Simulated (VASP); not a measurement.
# LaSeI in VASP: a series of runs

One slab, LaSeI, is run at these levels: PBE+D3(BJ); tasks: single point, relaxation of the atoms.

Program: VASP 6.6.1. These are calculated values, not measurements. Logs are shortened: lines on timing, memory, paths and dates and some standing lists are left out, and cuts for length are marked.

**1. Starting point**

The cell holds a slab with vacuum, 3 atoms: a = 4.508 Å, b = 4.508 Å, c = 32.000 Å, α = 90.00°, β = 90.00°, γ = 120.00°.

The cell was built by a generator and needn't be a form met in nature.

**2. Single point, PBE+D3(BJ)**

INCAR reads:

```
SYSTEM = LaSeI
  PREC = Accurate
  ENCUT = 520
  EDIFF = 1E-6
  ISMEAR = 0
  SIGMA = 0.02
  LREAL = .FALSE.
  LASPH = .TRUE.
  NELM = 100
  ALGO = Fast
  ISIF = 2
  LWAVE = .FALSE.
  LCHARG = .TRUE.
  LDIPOL = .TRUE.
  IDIPOL = 3
  DIPOL = 0.5 0.5 0.500
  GGA = PE
  IVDW = 12
  LELF = .TRUE.
  LVHAR = .TRUE.
  LVACPOTAV = .TRUE.
  NBANDS = 19
```

KPOINTS reads:

```
regular mesh
0
G
  6 6 1
  0 0 0
```

POSCAR reads:

```
LaSeI
1.0
    4.5079278417      0.0000000000      0.0000000000
   -2.2539639209      3.9039800294      0.0000000000
    0.0000000000      0.0000000000     32.0000000000
La Se I
1 1 1
Direct
    0.0000000000      0.0000000000      0.5085674580
    0.3333333333      0.6666666667      0.5479589731
    0.6666666667      0.3333333333      0.4434735690
```

Potentials or basis: VASP PAW PBE potentials, release 64 (La, Se, I).

Launch:

```sh
cat potpaw_PBE.64/La/POTCAR potpaw_PBE.64/Se/POTCAR potpaw_PBE.64/I/POTCAR > POTCAR
mpirun -np 1 vasp_std > vasp.out
```

OUTCAR:

```text
SYSTEM = LaSeI
   PREC = Accurate
   ENCUT = 520
   EDIFF = 1E-6
   ISMEAR = 0
   LREAL = .FALSE.
   LASPH = .TRUE.
   NELM = 100
   ISIF = 2
   GGA = PE
   IVDW = 12
 IVDW          = 12

 ion  position               nearest neighbor table
   1  0.000  0.000  0.509-   2 2.89   2 2.89   2 2.89   3 3.33   3 3.33   3 3.33
   2  0.333  0.667  0.548-   1 2.89   1 2.89   1 2.89
   3  0.667  0.333  0.443-   1 3.33   1 3.33   1 3.33

  LATTYP: Found a hexagonal cell.
 ALAT       =     4.5079278417
 C/A-ratio  =     7.0986051959

  Lattice vectors:

 A1 = (   4.5079278417,   0.0000000000,   0.0000000000)
 A2 = (  -2.2539639209,   3.9039800294,   0.0000000000)
 A3 = (   0.0000000000,   0.0000000000,  32.0000000000)

Analysis of symmetry for initial positions (statically):
=====================================================================
 Subroutine PRICEL returns:
 Original cell was already a primitive cell.

 Routine SETGRP: Setting up the symmetry group for a
 hexagonal supercell.

 Subroutine GETGRP returns: Found  6 space group operations
 (whereof  6 operations were pure point group operations)
 out of a pool of 24 trial point group operations.

The static configuration has the point symmetry C_3v.

Analysis of symmetry for dynamics (positions and initial velocities):
=====================================================================
 Subroutine PRICEL returns:
 Original cell was already a primitive cell.

 Routine SETGRP: Setting up the symmetry group for a
 hexagonal supercell.

 Subroutine GETGRP returns: Found  6 space group operations
 (whereof  6 operations were pure point group operations)
 out of a pool of 24 trial point group operations.

The dynamic configuration has the point symmetry C_3v.

 Subroutine INISYM returns: Found  6 space group operations
 (whereof  6 operations are pure point group operations),
 and found     1 'primitive' translations

----------------------------------------------------------------------------------------

                                     Primitive cell

  volume of cell :     563.1635

  direct lattice vectors                    reciprocal lattice vectors
     4.507927842  0.000000000  0.000000000     0.221831412  0.128074426  0.000000000
    -2.253963921  3.903980029  0.000000000     0.000000000  0.256148851  0.000000000
     0.000000000  0.000000000 32.000000000     0.000000000  0.000000000  0.031250000

  length of vectors
     4.507927842  4.507927842 32.000000000     0.256148851  0.256148851  0.031250000

  position of ions in fractional coordinates (direct lattice)
     0.000000000  0.000000000  0.508567458
     0.333333333  0.666666667  0.547958973
     0.666666667  0.333333333  0.443473569

  ion indices of the primitive-cell ions
   primitive index   ion index
                 1           1
                 2           2
                 3           3

----------------------------------------------------------------------------------------

 KPOINTS: regular mesh

Automatic generation of k-mesh.
 Grid dimensions read from file:
 generate k-points for:    6    6    1

 Generating k-lattice:

  Cartesian coordinates                     Fractional coordinates (reciprocal lattice)
     0.036971902  0.021345738  0.000000000     0.166666667  0.000000000  0.000000000
     0.000000000  0.042691475  0.000000000     0.000000000  0.166666667  0.000000000
     0.000000000  0.000000000  0.031250000     0.000000000  0.000000000  1.000000000

  Length of vectors
     0.042691475  0.042691475  0.031250000

  Shift w.r.t. Gamma in fractional coordinates (k-lattice)
     0.000000000  0.000000000  0.000000000

 Subroutine IBZKPT returns following result:
 ===========================================

 Found      7 irreducible k-points:

 Following reciprocal coordinates:
            Coordinates               Weight
  0.000000  0.000000  0.000000      1.000000
  0.166667  0.000000  0.000000      6.000000
  0.333333  0.000000  0.000000      6.000000
  0.500000 -0.000000  0.000000      3.000000
  0.166667  0.166667  0.000000      6.000000
  0.333333  0.166667  0.000000     12.000000
  0.333333  0.333333  0.000000      2.000000
   k-points           NKPTS =      7   k-points in BZ     NKDIM =      7   number of bands    NBANDS=     19
   number of dos      NEDOS =    301   number of ions     NIONS =      3
   total plane-waves  NPLWV = 311040
   dimension x,y,z NGX =    36 NGY =   36 NGZ =  240
   dimension x,y,z NGXF=    72 NGYF=   72 NGZF=  480
   ions per type =               1   1   1
   NGX,Y,Z   is equivalent  to a cutoff of  13.28, 13.28, 12.47 a.u.
   NGXF,Y,Z  is equivalent  to a cutoff of  26.55, 26.55, 24.94 a.u.
 SYSTEM =  LaSeI
   PREC   = accura    normal or accurate (medium, high low for compatibility)
   ISTART =      0    job   : 0-new  1-cont  2-samecut
   ICHARG =      2    charge: 1-file 2-atom 10-const
   ISPIN  =      1    spin polarized calculation?
   LNONCOLLINEAR =      F non collinear calculations
   LSORBIT =      F    spin-orbit coupling
   LASPH  =      T    aspherical Exc in radial PAW
   ENCUT  =  520.0 eV  38.22 Ry    6.18 a.u.   8.38  8.38 59.50*2*pi/ulx,y,z
   NELM   =    100;   NELMIN=  2; NELMDL= -5     # of ELM steps
   EDIFF  = 0.1E-05   stopping-criterion for ELM
   LREAL  =      F    real-space projection
   EDIFFG = 0.1E-04   stopping-criterion for IOM
   NSW    =      0    number of steps for IOM
   IBRION =     -1    ionic relax: 0-MD 1-quasi-New 2-CG
   NFREE  =      0    steps in history (QN), initial steepest desc. (CG)
   ISIF   =      2    stress and relaxation
   ISYM   =      2    0-nonsym 1-usesym 2-fastsym
   POTIM  = 0.5000    time-step for ionic-motion
   TEBEG  =    0.0;   TEEND  =   0.0 temperature during run
   PSTRESS=    0.0 pullay stress
   NELECT =      24.0000    total number of electrons
   NUPDOWN=      -1.0000    fix difference up-down
   EMIN   =  10.00;   EMAX   =-10.00  energy-range for DOS
   EFERMI =   0.00;   METHOD = LEGACY
   ISMEAR =     0;   SIGMA  =   0.02  broadening in eV -4-tet -1-fermi 0-gaus
   EFERMI_NEDOS =   21; number of points for ismear=-14 and -15
   IALGO  =     68    algorithm
   IMIX   =      4    mixing-type and parameters
     AMIX     =   0.40;   BMIX     =  1.00
     AMIX_MAG =   1.60;   BMIX_MAG =  1.00
  volume/ion in A,a.u.               =     187.72      1266.81
  Fermi-wavevector in a.u.,A,eV,Ry     =   0.571830  1.080602  4.448966  0.326990
  Thomas-Fermi vector in A             =   1.612454
   LORBIT       =      0    0 simple, 1 ext, 2 COOP (PROOUT), +10 PAW based schemes
   GGA     = PE    functional components
   LHFCALC =     F    Hartree Fock is set to
   AEXX    =    0.0000 exact exchange contribution
   IVDW    =    12    specifies the selected vdW correction
   LEPSILON=     F    determine dielectric tensor
   LRPA    =     F    only Hartree local field effects (RPA)
 non-spin polarized calculation
 RMM-DIIS sequential band-by-band and
 Gauss-broadening in eV      SIGMA  =   0.02
  energy-cutoff  :      520.00
  volume of cell :      563.16
 maximum number of plane-waves:     15269
 NGX is ok and might be reduce to    36
   NGX = 17   NGY = 17   NGZ =119

 number of electron      23.9999999 magnetization

 dipolmoment           0.000000      0.000000      0.050404 electrons x Angstroem

 Free energy of the ion-electron system (eV)
  ---------------------------------------------------
  ext. energy  EPLUGINS =         0.00000000
  ---------------------------------------------------
  free energy    TOTEN  =       -15.15258556 eV

  energy without entropy =      -15.15258556  energy(sigma->0) =      -15.15258556

 E-fermi :  -4.6332     XC(G=0):  -1.9888

 val. band max:       -4.7549748287   @ k =   0.1667   0.1667   0.0000
 cond. band min:      -1.6420608255   @ k =   0.3333   0.0000   0.0000
 fundamental gap:      3.1129140031
 Fermi energy:        -4.6331771767

 k-point     1 :       0.0000    0.0000    0.0000
  band No.  band energies     occupation
      1     -35.9721      2.00000
      2     -19.9067      2.00000
      3     -19.6097      2.00000
      4     -19.6097      2.00000
      5     -16.0038      2.00000
      6     -14.8597      2.00000
      7      -6.6055      2.00000
      8      -5.9977      2.00000
      9      -5.9977      2.00000
     10      -5.0157      2.00000
     11      -4.8530      2.00000
     12      -4.8530      2.00000
     13      -1.3458      0.00000
     14      -1.2176      0.00000
     15      -1.2174      0.00000
     16      -1.1575      0.00000
     17      -1.0698      0.00000
     18      -1.0688      0.00000
     19      -0.9844      0.00000

 k-point     2 :       0.1667    0.0000    0.0000
  band No.  band energies     occupation
      1     -35.9675      2.00000
      2     -19.8776      2.00000
      3     -19.7265      2.00000
      4     -19.6270      2.00000
      5     -15.9201      2.00000
      6     -14.8338      2.00000
      7      -6.6044      2.00000
      8      -6.0561      2.00000
      9      -5.9197      2.00000
     10      -5.2847      2.00000
     11      -4.9485      2.00000
     12      -4.8251      2.00000
     13      -1.5505      0.00000
     14      -1.2364      0.00000
     15      -1.2140      0.00000
     16      -1.1540      0.00000
     17      -1.0938      0.00000
     18      -1.0521      0.00000
     19      -0.9493      0.00000

 k-point     3 :       0.3333    0.0000    0.0000
  band No.  band energies     occupation
      1     -35.9584      2.00000
      2     -19.9755      2.00000
      3     -19.7768      2.00000
      4     -19.6612      2.00000
      5     -15.8377      2.00000
      6     -14.7216      2.00000
      7      -6.6439      2.00000
      8      -6.4164      2.00000
      9      -5.8704      2.00000
     10      -5.3167      2.00000
     11      -4.9785      2.00000
     12      -4.7952      2.00000
     13      -1.6421      0.00000
     14      -1.2536      0.00000
     15      -1.2426      0.00000
     16      -1.1520      0.00000
     17      -1.1020      0.00000
     18      -1.0532      0.00000
     19      -0.9450      0.00000

 k-point     4 :       0.5000   -0.0000    0.0000
  band No.  band energies     occupation
      1     -35.9538      2.00000
      2     -20.0736      2.00000
      3     -19.7414      2.00000
      4     -19.6781      2.00000
      5     -15.8335      2.00000
      6     -14.6376      2.00000
      7      -6.9803      2.00000
      8      -6.1869      2.00000
      9      -5.9019      2.00000
     10      -5.3717      2.00000
     11      -4.9181      2.00000
     12      -4.7856      2.00000
     13      -1.6242      0.00000
     14      -1.2570      0.00000
     15      -1.2459      0.00000
     16      -1.1549      0.00000
     17      -1.1005      0.00000
     18      -1.0569      0.00000
     19      -0.9395      0.00000

 k-point     5 :       0.1667    0.1667    0.0000
  band No.  band energies     occupation
      1     -35.9607      2.00000
      2     -19.9048      2.00000
      3     -19.7977      2.00000
      4     -19.6715      2.00000
      5     -15.8392      2.00000
      6     -14.7633      2.00000
      7      -6.4919      2.00000
      8      -6.3931      2.00000
      9      -5.8719      2.00000
     10      -5.4656      2.00000
     11      -4.9985      2.00000
     12      -4.7550      2.00000
     13      -1.5511      0.00000
     14      -1.3142      0.00000
     15      -1.2059      0.00000
     16      -1.1477      0.00000
     17      -1.1038      0.00000
     18      -1.0602      0.00000
     19      -0.8879      0.00000

 k-point     6 :       0.3333    0.1667    0.0000
  band No.  band energies     occupation
      1     -35.9538      2.00000
      2     -20.0197      2.00000
      3     -19.7570      2.00000
      4     -19.7273      2.00000
      5     -15.8007      2.00000
      6     -14.6606      2.00000
      7      -6.7850      2.00000
      8      -6.2127      2.00000
      9      -6.0430      2.00000
     10      -5.4518      2.00000
     11      -4.9527      2.00000
     12      -4.7746      2.00000
     13      -1.5243      0.00000
     14      -1.3122      0.00000
     15      -1.2214      0.00000
     16      -1.1518      0.00000
     17      -1.1025      0.00000
     18      -1.0589      0.00000
     19      -0.9250      0.00000

 k-point     7 :       0.3333    0.3333    0.0000
  band No.  band energies     occupation
      1     -35.9515      2.00000
      2     -19.9869      2.00000
      3     -19.8368      2.00000
      4     -19.7305      2.00000
      5     -15.7669      2.00000
      6     -14.6411      2.00000
      7      -6.5744      2.00000
      8      -6.4542      2.00000
      9      -6.0719      2.00000
     10      -5.4836      2.00000
     11      -4.9738      2.00000
     12      -4.7799      2.00000
     13      -1.4668      0.00000
     14      -1.3422      0.00000
     15      -1.2022      0.00000
     16      -1.1714      0.00000
     17      -1.0867      0.00000
     18      -1.0285      0.00000
     19      -1.0102      0.00000

------------------------ aborting loop because EDIFF is reached ----------------------------------------

 Edisp (eV)   -0.63854

 E8    (eV) :    -0.3243

  FORCE on cell =-STRESS in cart. coord.  units (eV):
  Direction    XX          YY          ZZ          XY          YZ          ZX
  --------------------------------------------------------------------------------------
  -------------------------------------------------------------------------------------
  Total      -0.02918    -0.02918    -0.02237     0.00000     0.00000     0.00000
  in kB      -0.08301    -0.08301    -0.06365     0.00000     0.00000     0.00000
  external pressure =       -0.08 kB  Pullay stress =        0.00 kB

 VOLUME and BASIS-vectors are now :
 -----------------------------------------------------------------------------
  energy-cutoff  :      520.00
  volume of cell :      563.16
      direct lattice vectors                 reciprocal lattice vectors
     4.507927842  0.000000000  0.000000000     0.221831412  0.128074426  0.000000000
    -2.253963921  3.903980029  0.000000000     0.000000000  0.256148851  0.000000000
     0.000000000  0.000000000 32.000000000     0.000000000  0.000000000  0.031250000

 POSITION                                       TOTAL-FORCE (eV/Angst)
 -----------------------------------------------------------------------------------
      0.00000      0.00000     16.27416        -0.000000     -0.000000      0.004393
     -0.00000      2.60265     17.53469         0.000000     -0.000000     -0.006573
      2.25396      1.30133     14.19115        -0.000000      0.000000      0.002180
 -----------------------------------------------------------------------------------
    total drift:                               -0.000000      0.000000      0.011803

  FREE ENERGIE OF THE ION-ELECTRON SYSTEM (eV)
  ---------------------------------------------------
  free  energy   TOTEN  =       -15.7911290057 eV

  energy  without entropy=      -15.7911290057  energy(sigma->0) =      -15.79112901

 vacuum level on the upper side and lower side of the slab         2.111         1.592
```

Wall time 6.7 min (1 thread of Intel Xeon Platinum 8488C (Sapphire Rapids), shared host); peak memory 0.73 GiB.

Results:

| Property | Result |
| --- | --- |
| Free energy | -15.7911 eV |
| Largest force | 0.007 eV/Å |
| Band gap on the k mesh | 3.11 eV, indirect (least direct gap 3.15 eV) |
| Dispersion energy per atom | -0.213 eV |
| Ionisation potential of the upper face | 6.87 eV |

Forces on the atoms (eV/Å):
```
La   0.000  0.000  0.004
Se   0.000  0.000 -0.007
I    0.000  0.000  0.002
```

Caveat: spin-orbit coupling is left out, which moves the levels of the heavy elements.

**3. Single point, PBE+D3(BJ) (strain along x +0.020, atoms relaxed)**

INCAR reads:

```
SYSTEM = LaSeI
PREC = Accurate ; ENCUT = 520
EDIFF = 1E-6 ; ISMEAR = 0
SIGMA = 0.02 ; LREAL = .False.
LASPH = .True. ; NELM = 80
ALGO = Fast ; ISIF = 2
LWAVE = .False. ; LCHARG = .False.
LDIPOL = .True. ; IDIPOL = 3
DIPOL = 0.5 0.5 0.500 ; GGA = PE
IVDW = 12 ; NBANDS = 19
```

KPOINTS reads:

```
Automatic mesh
0
Gamma
  6 6 1
  0 0 0
```

POSCAR reads:

```
LaSeI
1.0
    4.5980863986      0.0000000000      0.0000000000
   -2.2990431993      3.9039800294      0.0000000000
    0.0000000000      0.0000000000     32.0000000000
La Se I
1 1 1
Direct
   -0.0005227167     -0.0010454335      0.5087042991
    0.3354655107      0.6709310215      0.5469973987
    0.6650572060      0.3301144120      0.4442983023
```

Potentials or basis: VASP PAW PBE potentials, release 64 (La, Se, I).

Launch:

```sh
cat potpaw_PBE.64/La/POTCAR potpaw_PBE.64/Se/POTCAR potpaw_PBE.64/I/POTCAR > POTCAR
mpirun -np 1 vasp_std > vasp.out
```

Run time: 11 min. Hardware: 1 thread of Intel Xeon Platinum 8488C (Sapphire Rapids), shared host; peak memory 0.79 GiB.

The run converged. Its results:

```yaml
Free_energy: -15.7849 eV
Largest_force: 0.009 eV/Å
Band_gap_on_the_k_mesh: 3.09 eV, indirect (least direct gap 3.14 eV)
Dispersion_energy_per_atom: -0.209 eV
```

Forces on the atoms (eV/Å):
```
La   0.000 -0.002  0.008
Se   0.000  0.002 -0.005
I    0.000  0.000 -0.003
```

Levels at points of the mesh, in eV from the valence-band top:
| k point | band 8 | band 9 | band 10 | band 11 | band 12 | band 13 | band 14 | band 15 | band 16 | band 17 |
| --- | --- | --- | --- | --- | --- | --- | --- | --- | --- | --- |
| (0.00, 0.00, 0.00) | -1.34 | -1.29 | -0.24 | -0.17 | -0.12 | 3.36 | 3.44 | 3.50 | 3.55 | 3.60 |
| (0.50, 0.00, 0.00) | -1.45 | -1.16 | -0.62 | -0.20 | -0.04 | 3.12 | 3.43 | 3.44 | 3.53 | 3.58 |
| (0.00, 0.50, 0.00) | -1.44 | -1.23 | -0.60 | -0.24 | -0.04 | 3.15 | 3.42 | 3.45 | 3.53 | 3.58 |

Caveat: spin-orbit coupling is left out, which moves the levels of the heavy elements.

**4. Relaxation of the atoms, PBE+D3(BJ) (strain along x +0.020, atoms relaxed)**

INCAR reads:

```
SYSTEM = LaSeI
PREC = Accurate ; ENCUT = 520
EDIFF = 1E-6 ; ISMEAR = 0
SIGMA = 0.02 ; LREAL = .False.
LASPH = .True. ; NELM = 100
ALGO = Normal ; ISIF = 2
LWAVE = .False. ; LCHARG = .False.
LDIPOL = .True. ; IDIPOL = 3
DIPOL = 0.5 0.5 0.500 ; GGA = PE
IVDW = 12 ; IBRION = 2
NSW = 60 ; EDIFFG = -0.01
```

KPOINTS is that of step 3.

POSCAR reads:

```
LaSeI
1.0
    4.5980863986      0.0000000000      0.0000000000
   -2.2990431993      3.9039800294      0.0000000000
    0.0000000000      0.0000000000     32.0000000000
La Se I
1 1 1
Direct
    0.0000000000      0.0000000000      0.5085674580
    0.3333333333      0.6666666667      0.5479589731
    0.6666666667      0.3333333333      0.4434735690
```

Launch:

```sh
cat potpaw_PBE.64/La/POTCAR potpaw_PBE.64/Se/POTCAR potpaw_PBE.64/I/POTCAR > POTCAR
mpirun -np 1 vasp_std > vasp.out
```

Wall time 10 min (1 thread of Intel Xeon Platinum 8488C (Sapphire Rapids), shared host); peak memory 0.84 GiB.

The run converged. Its results:

```
Free energy                  : -15.7848 eV
Energy gained by relaxing    : 1.6 meV/atom
Ionic steps                  : 8
Largest force after relaxing : 0.009 eV/Å
Band gap on the k mesh       : 3.09 eV, indirect (least direct gap 3.14 eV)
Dispersion energy per atom   : -0.209 eV
```

Forces in eV/Å, atoms in the order of the input:
```
La   0.000  0.008  0.003
Se   0.000  0.000 -0.002
I    0.000 -0.009 -0.002
```

The path:
| step | energy change (eV) | largest force (eV/Å) | pressure (GPa) |
| --- | --- | --- | --- |
| 1 | 0.0000 | 0.1743 | -0.18 |
| 2 | -0.0019 | 0.1229 | -0.16 |
| 3 | -0.0038 | 0.0722 | -0.11 |
| 4 | -0.0038 | 0.0712 | -0.11 |
| 5 | -0.0044 | 0.0360 | -0.09 |
| 6 | -0.0046 | 0.0237 | -0.08 |
| 7 | -0.0046 | 0.0262 | -0.08 |
| 8 | -0.0047 | 0.0090 | -0.08 |

Final structure:
```yaml
crystal:
  lattice:
    - [4.59809, 0.00000, 0.00000]
    - [-2.29904, 3.90398, 0.00000]
    - [0.00000, 0.00000, 32.00000]
  atoms:
    - { symbol: La, position: [0.99915, 0.99830, 0.50869] }
    - { symbol: Se, position: [0.33529, 0.67059, 0.54700] }
    - { symbol: I, position: [0.66556, 0.33111, 0.44431] }
```

Levels at points of the mesh, in eV from the valence-band top:
```csv
k point,band 9,band 10,band 11,band 12,band 13,band 14,band 15,band 16
"(0.00, 0.00, 0.00)",-1.29,-0.24,-0.17,-0.12,3.37,3.44,3.49,3.55
"(0.50, 0.00, 0.00)",-1.16,-0.62,-0.20,-0.04,3.12,3.43,3.44,3.53
"(0.00, 0.50, 0.00)",-1.23,-0.60,-0.25,-0.05,3.15,3.42,3.45,3.53
```

Caveat: spin-orbit coupling is left out, which moves the levels of the heavy elements.

(Part 1 of 2 ends here.)
